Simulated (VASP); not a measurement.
Consider the following.

```xyz
2
Lattice="0.0000 2.8671 2.8671 2.8671 0.0000 2.8671 2.8671 2.8671 0.0000" Properties=species:S:1:pos:R:3 pbc="T T T"
Zn     0.0000     0.0000     0.0000
Se     1.4836     1.4336     1.4336
```

Calculation: PBE GGA, VASP's PBE PAW potentials (set 64) (plane waves; VASP 6.6.1). Numerical set-up: 480 eV cut-off, 8×8×8 Γ-centred mesh, Gaussian smearing of 0.050 eV, potentials Zn Se.

Give the force on each atom (eV/Å).

| atom | Fx | Fy | Fz |
|---|---|---|---|
| Zn1 | 0.252 | 0.000 | 0.000 |
| Se2 | -0.252 | 0.000 | 0.000 |

Give the stress tensor in GPa (positive for a compressed cell).

```
 0.17   0.00   0.00
 0.00   0.23  -0.80
 0.00  -0.80   0.23
```
The pressure is its mean diagonal, 0.21 GPa.

The compound is ZnSe in the zinc blende structure. This cell was strained or had an atom moved on purpose.
